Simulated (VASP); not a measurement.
# SrB6 (P1) in VASP: single point with PBE

Aim: the single point of SrB6 with PBE.

Everything below comes from runs of VASP 6.6.1. Logs are shortened: lines on timing, memory, paths and dates and some standing lists are left out, and cuts for length are marked.

**1. Starting point**

The typed cell holds 7 atoms: a = 3.992 Å, b = 4.137 Å, c = 4.178 Å, α = 91.73°, β = 90.61°, γ = 86.09°.

The cell was built by a generator and needn't be a form met in nature.

**2. Single point, PBE**

Contents of INCAR:

```
SYSTEM = SrB6
ALGO = Fast
EDIFF = 1E-6
ENCUT = 520
GGA = PE
ISIF = 2
ISMEAR = -1
LASPH = .True.
LCHARG = .False.
LREAL = .False.
LWAVE = .False.
NBANDS = 23
NELM = 80
PREC = Accurate
SIGMA = 0.1
```

Contents of KPOINTS:

```
Automatic mesh
0
Gamma
  5 4 4
  0 0.5 0.5
```

Contents of POSCAR:

```
SrB6
1.0
    3.9899616000      0.1385019400     -0.0208040400
    0.1385019400      4.1345874900     -0.0623012800
   -0.0208040400     -0.0623012800      4.1776610000
Sr B
1 6
Direct
    0.0200560000      0.9741200000      0.9660320000
    0.4903470000      0.4838420000      0.2658390000
    0.5330220000      0.4408010000      0.8129090000
    0.1804090000      0.4592570000      0.5027470000
    0.7972500000      0.5123640000      0.4698860000
    0.5020990000      0.2053750000      0.4522760000
    0.4941720000      0.7542120000      0.5425340000
```

Potentials or basis: VASP PAW PBE potentials, release 64 (Sr_sv, B).

Started as:

```sh
> cat potpaw_PBE.64/Sr_sv/POTCAR potpaw_PBE.64/B/POTCAR > POTCAR
> mpirun -np 1 vasp_std > vasp.out
```

OUTCAR:

```text
SYSTEM = SrB6
   EDIFF = 1E-6
   ENCUT = 520
   GGA = PE
   ISIF = 2
   ISMEAR = -1
   LASPH = .True.
   LREAL = .False.
   NELM = 80
   PREC = Accurate

 ion  position               nearest neighbor table
   1  0.020  0.974  0.966-   7 2.70   3 2.73   4 2.88   7 2.91   4 2.94   5 2.95   2 2.97   6 2.97
                             3 2.97   3 3.00   6 3.00   4 3.06   5 3.06   3 3.09   6 3.09   5 3.11
   2  0.490  0.484  0.266-   6 1.41   5 1.49   7 1.58   4 1.60   3 1.90   1 2.97   1 3.13   1 3.14
                             1 3.31
   3  0.533  0.441  0.813-   7 1.74   6 1.78   5 1.83   4 1.90   2 1.90   1 2.73   1 2.97   1 3.00
                             1 3.09
   4  0.180  0.459  0.503-   5 1.54   2 1.60   6 1.61   7 1.81   3 1.90   1 2.88   1 2.94   1 3.06
                             1 3.17
   5  0.797  0.512  0.470-   2 1.49   4 1.54   7 1.54   6 1.79   3 1.83   1 2.95   1 3.06   1 3.11
                             1 3.16
   6  0.502  0.205  0.452-   2 1.41   4 1.61   3 1.78   5 1.79   7 1.92   1 2.97   1 3.00   1 3.09
                             1 3.11
   7  0.494  0.754  0.543-   5 1.54   2 1.58   3 1.74   4 1.81   6 1.92   1 2.70   1 2.91   1 3.16
                             1 3.40

  LATTYP: Found a triclinic cell.
 ALAT       =     4.1373757322
 B/A-ratio  =     0.9649640787
 C/A-ratio  =     1.0098617063
 COS(alpha) =     0.0107036765
 COS(beta)  =     0.0301240514
 COS(gamma) =     0.0682015113

  Lattice vectors:

 A1 = (   0.1385019400,   4.1345874900,  -0.0623012800)
 A2 = (   3.9899616000,   0.1385019400,  -0.0208040400)
 A3 = (   0.0208040400,   0.0623012800,  -4.1776610000)

Analysis of symmetry for initial positions (statically):
=====================================================================
 Subroutine PRICEL returns:
 Original cell was already a primitive cell.

 Routine SETGRP: Setting up the symmetry group for a
 triclinic supercell.

 Subroutine GETGRP returns: Found  1 space group operations
 (whereof  1 operations were pure point group operations)
 out of a pool of  2 trial point group operations.

The static configuration has the point symmetry C_1 .

Analysis of symmetry for dynamics (positions and initial velocities):
=====================================================================
 Subroutine PRICEL returns:
 Original cell was already a primitive cell.

 Routine SETGRP: Setting up the symmetry group for a
 triclinic supercell.

 Subroutine GETGRP returns: Found  1 space group operations
 (whereof  1 operations were pure point group operations)
 out of a pool of  2 trial point group operations.

The dynamic configuration has the point symmetry C_1 .

 Subroutine INISYM returns: Found  1 space group operations
[... 117 lines left out ...]
   PSTRESS=    0.0 pullay stress
   NELECT =      28.0000    total number of electrons
   NUPDOWN=      -1.0000    fix difference up-down
   EMIN   =  10.00;   EMAX   =-10.00  energy-range for DOS
   EFERMI =   0.00;   METHOD = LEGACY
   ISMEAR =    -1;   SIGMA  =   0.10  broadening in eV -4-tet -1-fermi 0-gaus
   EFERMI_NEDOS =   21; number of points for ismear=-14 and -15
   IALGO  =     68    algorithm
   IMIX   =      4    mixing-type and parameters
     AMIX     =   0.40;   BMIX     =  1.00
     AMIX_MAG =   1.60;   BMIX_MAG =  1.00
  volume/ion in A,a.u.               =       9.83        66.35
  Fermi-wavevector in a.u.,A,eV,Ry     =   1.213073  2.292375 20.021590  1.471545
  Thomas-Fermi vector in A             =   2.348536
   LORBIT       =      0    0 simple, 1 ext, 2 COOP (PROOUT), +10 PAW based schemes
   GGA     = PE    functional components
   LHFCALC =     F    Hartree Fock is set to
   AEXX    =    0.0000 exact exchange contribution
   IVDW    =     0    specifies the selected vdW correction
   LEPSILON=     F    determine dielectric tensor
   LRPA    =     F    only Hartree local field effects (RPA)
 non-spin polarized calculation
 RMM-DIIS sequential band-by-band and
  energy-cutoff  :      520.00
  volume of cell :       68.82
 maximum number of plane-waves:      1869
 NGX is ok and might be reduce to    30
   NGX = 15   NGY = 15   NGZ = 15

 number of electron      28.0000000 magnetization

 Free energy of the ion-electron system (eV)
  ---------------------------------------------------
  ext. energy  EPLUGINS =         0.00000000
  ---------------------------------------------------
  free energy    TOTEN  =       -40.68211488 eV

  energy without entropy =      -40.67747510  energy(sigma->0) =      -40.67979499

 E-fermi :   5.0678     XC(G=0): -10.9168

 val. band max:        4.7998127964   @ k =   0.0000  -0.1250   0.1250
 cond. band min:       5.3661558996   @ k =   0.0000   0.1250   0.3750
 fundamental gap:      0.5663431032
 Fermi energy:         5.0677915280

 k-point     1 :       0.0000    0.1250    0.1250
  band No.  band energies     occupation
      1     -29.5984      2.00000
      2     -11.8639      2.00000
      3     -11.7133      2.00000
      4     -11.6461      2.00000
      5     -10.2620      2.00000
      6      -3.3566      2.00000
[... 613 lines left out ...]
     22      12.6858      0.00000
     23      14.7756      0.00000

 [... further k-points ...]

------------------------ aborting loop because EDIFF is reached ----------------------------------------

  FORCE on cell =-STRESS in cart. coord.  units (eV):
  Direction    XX          YY          ZZ          XY          YZ          ZX
  --------------------------------------------------------------------------------------
  -------------------------------------------------------------------------------------
  Total       15.9786314     13.1373066      7.9059624     -6.4658847     -1.3655288      1.0598208
  in kB      371.9872922    305.8404068    184.0531563   -150.5277183    -31.7899173     24.6729434
  external PRESSURE =     287.2936185 kB  Pullay stress =       0.0000000 kB

 VOLUME and BASIS-vectors are now :
 -----------------------------------------------------------------------------
  energy-cutoff  :      520.00
  volume of cell :       68.82
      direct lattice vectors                 reciprocal lattice vectors
     3.989961600  0.138501940 -0.020804040     0.250926034 -0.008388669  0.001124469
     0.138501940  4.134587490 -0.062301280    -0.008388669  0.242196899  0.003570098
    -0.020804040 -0.062301280  4.177661000     0.001124469  0.003570098  0.239427233

 POSITION                                       TOTAL-FORCE (eV/Angst)
 -----------------------------------------------------------------------------------
      0.19484      3.97018      3.97465        -0.166324      0.088748      0.754302
      2.01795      2.05184      1.07024        -1.409887      3.525076    -12.118058
      2.17088      1.84571      3.35751        -1.771320      1.759733      0.381519
      0.77297      1.89250      2.06794         2.320276      2.168190      1.024563
      3.24218      2.19956      1.91452         1.981676     -3.199558      3.438804
      2.02239      0.89051      1.86621         1.115267     -9.262567      7.201686
      2.06490      3.15300      2.20925        -2.069688      4.920377     -0.682815
 -----------------------------------------------------------------------------------
    total drift:                                0.000761     -0.000336     -0.001895

  FREE ENERGIE OF THE ION-ELECTRON SYSTEM (eV)
  ---------------------------------------------------
  free  energy   TOTEN  =       -40.6821148818 eV

  energy  without entropy=      -40.6774751036  energy(sigma->0) =      -40.67979499
```

Run time: 66 s. Hardware: 1 thread of Intel Xeon Platinum 8488C (Sapphire Rapids), shared host; peak memory 0.2 GiB.

What came out:

```yaml
Free_energy: -40.6821 eV
Pressure: 28.7 GPa
Largest_force: 12.699 eV/Å
Band_gap_on_the_k_mesh: 0.57 eV, indirect (least direct gap 1.00 eV)
```

Forces in eV/Å, atoms in the order of the input:
```
Sr   -0.166   0.089   0.754
B    -1.410   3.525 -12.118
B    -1.771   1.760   0.382
B     2.320   2.168   1.025
B     1.982  -3.200   3.439
B     1.115  -9.263   7.202
B    -2.070   4.920  -0.683
```

Levels at points of the mesh, in eV from the valence-band top:
```tsv
k point	band 12	band 13	band 14	band 15	band 16	band 17
(0.00, 0.12, 0.12)	-1.64	-0.86	-0.35	1.62	2.57	4.36
```

Caveat: the pressure on the cell as given is tens of GPa; forces of over 1 eV/Å show positions far from the minimum, so gaps and moduli don't describe the material at rest.
